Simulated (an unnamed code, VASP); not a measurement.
**Cross-check of Ge3H4 (Ge wire along [100], 9 atoms a period, H-terminated) between VASP and the unnamed code**

Wanted: the spread between two codes on one cell, functional and k mesh. The cell is taken from a series of runs on this material, whose earlier steps may have relaxed, scaled, displaced or heated it; both programs get it as it stands.

Program: the unnamed code. Level of theory: plane waves, with VASP 6.6.1 beside it; PBE. Results are calculated unless marked as measured.

### Step 1. The starting structure

The cell holds 21 atoms: 9 Ge and 12 H. Its edges and angles: a = 14.361 Å, b = 14.361 Å, c = 5.745 Å, α = 90.0°, β = 90.0°, γ = 90.0°. Vacuum lies along a and b. The structure's axis is c.

### Step 2. VASP: single point, PBE

With cell and atoms fixed, the geometry can't cause a difference; cores, projectors, grids and the points listed under the comparison can.

Lines of VASP's logs that name or quote its potential files are left out.

File INCAR:

```
SYSTEM = Ge3H4
PREC = Accurate
ENCUT = 410
EDIFF = 1E-06
NELM = 120
ISMEAR = -1
SIGMA = 0.05
LREAL = .FALSE.
ALGO = Normal
GGA = PE
NBANDS = 90
LORBIT = 11
LWAVE = .FALSE.
LCHARG = .FALSE.
ISIF = 2
LASPH = .TRUE.
GGA_COMPAT = .FALSE.
EFERMI = MIDGAP
KPAR = 4
```

File POSCAR:

```
Ge3H4
1.0
   14.3610000000      0.0000000000      0.0000000000
    0.0000000000     14.3610000000      0.0000000000
    0.0000000000      0.0000000000      5.7445456866
Ge H
9 12
Direct
    0.5000115880      0.5000115880      0.0000000000
    0.4019353820      0.4019353820      0.2530032180
    0.5980877940      0.5980877940      0.2530032180
    0.3033352075      0.5000115880      0.5000000000
    0.5000115880      0.3033352075      0.5000000000
    0.5000115880      0.6966879685      0.5000000000
    0.6966879685      0.5000115880      0.5000000000
    0.4019353820      0.5980877940      0.7469967820
    0.5980877940      0.4019353820      0.7469967820
    0.3394835260      0.3394835260      0.0965338990
    0.6605396500      0.6605396500      0.0965338990
    0.2397367560      0.5617045555      0.3467471010
    0.4383186205      0.7602864200      0.3467471010
    0.5617045555      0.2397367560      0.3467471010
    0.7602864200      0.4383186205      0.3467471010
    0.2397367560      0.4383186205      0.6532528990
    0.4383186205      0.2397367560      0.6532528990
    0.5617045555      0.7602864200      0.6532528990
    0.7602864200      0.5617045555      0.6532528990
    0.3394835260      0.6605396500      0.9034661010
    0.6605396500      0.3394835260      0.9034661010
```

File KPOINTS:

```
Automatic mesh
0
Gamma
1 1 14
0 0 0
```

Potentials, in the order of the species: Ge_d and H (PBE family, release 64).

On the command line:

```
$ mpirun -np 4 vasp_std
```

Numbers of over 12 decimals in the logs are rounded to 6 here.

The program printed:

```text
[banner, memory and clock lines left out]
running    4 mpi-ranks, on    1 nodes
 distrk:  each k-point on    1 cores,    4 groups
 distr:  one band on    1 cores,    1 groups

 POSCAR found type information on POSCAR GeH
 POSCAR found :  2 types and      21 ions
|                                                                             |
|               ----> ADVICE to this user running VASP <----                  |
|                                                                             |
|     You have a (more or less) 'large supercell' and for larger cells it     |
|     might be more efficient to use real-space projection operators.         |
|     Therefore, try LREAL= Auto in the INCAR file.                           |
|     Mind: For very accurate calculation, you might also keep the            |
|     reciprocal projection scheme (i.e. LREAL=.FALSE.).                      |
|                                                                             |

 LDA part: xc-table for (Slater+PW92), standard interpolation
 POSCAR, INCAR and KPOINTS ok, starting setup
 FFT: planning ... GRIDC
 FFT: planning ... GRID_SOFT
 FFT: planning ... GRID
 WAVECAR not read
 entering main loop
       N       E                     dE             d eps       ncg     rms          rms(c)
DAV:   1     0.109500613905E+04    0.10950E+04   -0.60096E+04  1672   0.165E+03
DAV:   2     0.927612497121E+02   -0.10022E+04   -0.96541E+03  1880   0.389E+02
DAV:   3    -0.723608186177E+02   -0.16512E+03   -0.16427E+03  2006   0.172E+02
DAV:   4    -0.817640430369E+02   -0.94032E+01   -0.93706E+01  1680   0.494E+01
DAV:   5    -0.821630471387E+02   -0.39900E+00   -0.39893E+00  2160   0.929E+00    0.122E+01
DAV:   6    -0.798761006925E+02    0.22869E+01   -0.94746E-01  1774   0.676E+00    0.691E+00
DAV:   7    -0.788227518495E+02    0.10533E+01   -0.30027E+00  1640   0.625E+00    0.108E+00
DAV:   8    -0.787857038195E+02    0.37048E-01   -0.43373E-01  1752   0.610E+00    0.615E-01
DAV:   9    -0.787675200820E+02    0.18184E-01   -0.67409E-02  1768   0.514E+00    0.295E-01
DAV:  10    -0.787649889641E+02    0.25311E-02   -0.13246E-02  1928   0.122E+00    0.193E-01
DAV:  11    -0.787634278873E+02    0.15611E-02   -0.98602E-03  1752   0.929E-01    0.128E-01
DAV:  12    -0.787638428255E+02   -0.41494E-03   -0.31425E-03  1816   0.168E+00    0.956E-02
DAV:  13    -0.787657560528E+02   -0.19132E-02   -0.17933E-03  2130   0.394E-01    0.425E-02
DAV:  14    -0.787664393484E+02   -0.68330E-03   -0.59048E-04  1720   0.712E-01    0.330E-02
DAV:  15    -0.787675577697E+02   -0.11184E-02   -0.16744E-04  1622   0.328E-01    0.166E-02
DAV:  16    -0.787679453493E+02   -0.38758E-03   -0.12217E-04  1804   0.204E-01    0.801E-03
DAV:  17    -0.787685089475E+02   -0.56360E-03   -0.76777E-05  1604   0.263E-01    0.953E-03
DAV:  18    -0.787686994569E+02   -0.19051E-03   -0.21730E-05  1692   0.710E-02    0.616E-03
DAV:  19    -0.787688844586E+02   -0.18500E-03   -0.14757E-05  1278   0.577E-02    0.227E-03
DAV:  20    -0.787689267391E+02   -0.42281E-04   -0.45332E-06  1344   0.518E-02    0.327E-03
DAV:  21    -0.787689450448E+02   -0.18306E-04   -0.12347E-05  1634   0.255E-02    0.152E-03
DAV:  22    -0.787689458101E+02   -0.76530E-06   -0.10307E-06  1214   0.145E-02
   1 F= -.78768946E+02 E0= -.78768946E+02  d E =-.229689E-16
```

From OUTCAR (step 2):

```text
ion  position               nearest neighbor table
   1  0.500  0.500  0.000-   2 2.47   3 2.47   8 2.47   9 2.47
   2  0.402  0.402  0.253-  10 1.55   5 2.45   4 2.45   1 2.47
   3  0.598  0.598  0.253-  11 1.55   7 2.45   6 2.45   1 2.47
   4  0.303  0.500  0.500-  12 1.55  16 1.55   2 2.45   8 2.45
   5  0.500  0.303  0.500-  14 1.55  17 1.55   2 2.45   9 2.45
   6  0.500  0.697  0.500-  13 1.55  18 1.55   3 2.45   8 2.45
   7  0.697  0.500  0.500-  15 1.55  19 1.55   3 2.45   9 2.45
   8  0.402  0.598  0.747-  20 1.55   6 2.45   4 2.45   1 2.47
   9  0.598  0.402  0.747-  21 1.55   7 2.45   5 2.45   1 2.47
  10  0.339  0.339  0.097-   2 1.55
  11  0.661  0.661  0.097-   3 1.55
  12  0.240  0.562  0.347-   4 1.55
  13  0.438  0.760  0.347-   6 1.55
  14  0.562  0.240  0.347-   5 1.55
  15  0.760  0.438  0.347-   7 1.55
  16  0.240  0.438  0.653-   4 1.55
  17  0.438  0.240  0.653-   5 1.55
  18  0.562  0.760  0.653-   6 1.55
  19  0.760  0.562  0.653-   7 1.55
  20  0.339  0.661  0.903-   8 1.55
  21  0.661  0.339  0.903-   9 1.55

  LATTYP: Found a simple tetragonal cell.
 ALAT       =    14.3610000000
 C/A-ratio  =     0.4000101446

 Subroutine GETGRP returns: Found  8 space group operations
 (whereof  2 operations were pure point group operations)

The static configuration has the point symmetry C_1h.
 The point group associated with its full space group is D_2d.

 Found      8 irreducible k-points:

   k-points           NKPTS =      8   k-points in BZ     NKDIM =      8   number of bands    NBANDS=     90

   dimension x,y,z NGX =    96 NGY =   96 NGZ =   40
   dimension x,y,z NGXF=   192 NGYF=  192 NGZF=   80

   ENCUT  =  410.0 eV  30.13 Ry    5.49 a.u.  23.71 23.71  9.48*2*pi/ulx,y,z

   NELECT =     138.0000    total number of electrons

 k-points in reciprocal lattice and weights: Automatic mesh
   0.00000000  0.00000000  0.00000000       0.071
   0.00000000  0.00000000  0.07142857       0.143
   0.00000000  0.00000000  0.14285714       0.143
   0.00000000  0.00000000  0.21428571       0.143
   0.00000000  0.00000000  0.28571429       0.143
   0.00000000  0.00000000  0.35714286       0.143
   0.00000000  0.00000000  0.42857143       0.143
   0.00000000  0.00000000  0.50000000       0.071

 average (electrostatic) potential at core
       1 -81.6989       2 -81.6695       3 -81.6695       4 -81.6477       5 -81.6477
       6 -81.6477       7 -81.6477       8 -81.6695       9 -81.6695      10 -39.5355
      11 -39.5355      12 -39.5321      13 -39.5321      14 -39.5321      15 -39.5321
      16 -39.5321      17 -39.5321      18 -39.5321      19 -39.5321      20 -39.5355
      21 -39.5355

 E-fermi :  -2.5001

 k-point     1 :       0.0000    0.0000    0.0000
  band No.  band energies     occupation
    ...
     65      -5.3081      2.00000
     66      -4.7129      2.00000
     67      -4.4043      2.00000
     68      -4.4043      2.00000
     69      -4.3934      2.00000
     70      -0.3519      0.00000
     71      -0.2976      0.00000
     72      -0.0700      0.00000
     73      -0.0700      0.00000
     74      -0.0276      0.00000
    ...

 k-point     2 :       0.0000    0.0000    0.0714
  band No.  band energies     occupation
    ...
     65      -5.3049      2.00000
     66      -4.7281      2.00000
     67      -4.4102      2.00000
     68      -4.4102      2.00000
     69      -4.3943      2.00000
     70      -0.3334      0.00000
     71      -0.2326      0.00000
     72      -0.1260      0.00000
     73      -0.1260      0.00000
     74      -0.0185      0.00000
    ...

 k-point     3 :       0.0000    0.0000    0.1429
  band No.  band energies     occupation
    ...
     65      -5.2953      2.00000
     66      -4.7691      2.00000
     67      -4.4249      2.00000
     68      -4.4249      2.00000
     69      -4.3988      2.00000
     70      -0.2999      0.00000
     71      -0.2281      0.00000
     72      -0.2281      0.00000
     73      -0.0453      0.00000
     74       0.0057      0.00000
    ...

  Total       -1.3413515     -1.3413515     -1.5890145      0.0000000      0.0000000      0.0000000
  in kB       -1.8139618     -1.8139618     -2.1488860      0.0000000      0.0000000      0.0000000
  external PRESSURE =      -1.9256032 kB  Pullay stress =       0.0000000 kB

  energy-cutoff  :      410.00
  volume of cell :     1184.75
      direct lattice vectors                 reciprocal lattice vectors
    14.361000000  0.000000000  0.000000000     0.069633034  0.000000000  0.000000000
     0.000000000 14.361000000  0.000000000     0.000000000  0.069633034  0.000000000
     0.000000000  0.000000000  5.744545687     0.000000000  0.000000000  0.174078170

 POSITION                                       TOTAL-FORCE (eV/Angst)
 -----------------------------------------------------------------------------------
      7.18067      7.18067      0.00000        -0.000000     -0.000000     -0.000000
      5.77219      5.77219      1.45339        -0.019310     -0.019310     -0.025833
      8.58914      8.58914      1.45339         0.019310      0.019310     -0.025833
      4.35620      7.18067      2.87227        -0.022136     -0.000000     -0.000000
      7.18067      4.35620      2.87227        -0.000000     -0.022136     -0.000000
      7.18067     10.00514      2.87227        -0.000000      0.022136     -0.000000
     10.00514      7.18067      2.87227         0.022136     -0.000000     -0.000000
      5.77219      8.58914      4.29116        -0.019310      0.019310      0.025833
      8.58914      5.77219      4.29116         0.019310     -0.019310      0.025833
      4.87532      4.87532      0.55454         0.021582      0.021582      0.033094
      9.48601      9.48601      0.55454        -0.021582     -0.021582      0.033094
      3.44286      8.06664      1.99190         0.016317     -0.014096      0.022093
      6.29469     10.91847      1.99190         0.014096     -0.016317      0.022093
      8.06664      3.44286      1.99190        -0.014096      0.016317      0.022093
     10.91847      6.29469      1.99190        -0.016317      0.014096      0.022093
      3.44286      6.29469      3.75264         0.016317      0.014096     -0.022093
      6.29469      3.44286      3.75264         0.014096      0.016317     -0.022093
      8.06664     10.91847      3.75264        -0.014096     -0.016317     -0.022093
     10.91847      8.06664      3.75264        -0.016317     -0.014096     -0.022093
      4.87532      9.48601      5.19000         0.021582     -0.021582     -0.033094
      9.48601      4.87532      5.19000        -0.021582      0.021582     -0.033094
 -----------------------------------------------------------------------------------
    total drift:                                0.000021      0.000021      0.000002

  FREE ENERGIE OF THE ION-ELECTRON SYSTEM (eV)
  ---------------------------------------------------
  free  energy   TOTEN  =       -78.7689458101 eV

  energy  without entropy=      -78.7689458101  energy(sigma->0) =      -78.76894581

 total charge
# of ion       s       p       d       tot
------------------------------------------
    1        1.107   1.274  10.017  12.398
    2        1.092   1.339  10.031  12.463
    3        1.092   1.339  10.031  12.463
    4        1.082   1.392  10.048  12.522
    5        1.082   1.392  10.048  12.522
    6        1.082   1.392  10.048  12.522
    7        1.082   1.392  10.048  12.522
    8        1.092   1.339  10.031  12.463
    9        1.092   1.339  10.031  12.463
   10        0.536   0.012   0.000   0.548
   11        0.536   0.012   0.000   0.548
   12        0.540   0.012   0.000   0.552
   13        0.540   0.012   0.000   0.552
   14        0.540   0.012   0.000   0.552
   15        0.540   0.012   0.000   0.552
   16        0.540   0.012   0.000   0.552
   17        0.540   0.012   0.000   0.552
   18        0.540   0.012   0.000   0.552
   19        0.540   0.012   0.000   0.552
   20        0.536   0.012   0.000   0.548
   21        0.536   0.012   0.000   0.548
--------------------------------------------------
tot         16.265  12.347  90.332 118.944

[... 3 further parts left out ...]
```

(Part 1 of 2 ends here.)

[Lines on the potential files, build, host, timing and source positions are cut from VASP's logs without a mark.]

[Logs are printed without paths, hosts, clocks, repeated set-up lines and the standing remarks that a program may print on its own settings, such as how far it seeks lower states.]

[Hosts, paths, dates, database ids (printed as entryN), source tags and the programs' standing remarks are cut or masked in the printed files.]

[VASP runs that did not converge can be left out without a line of their own.]
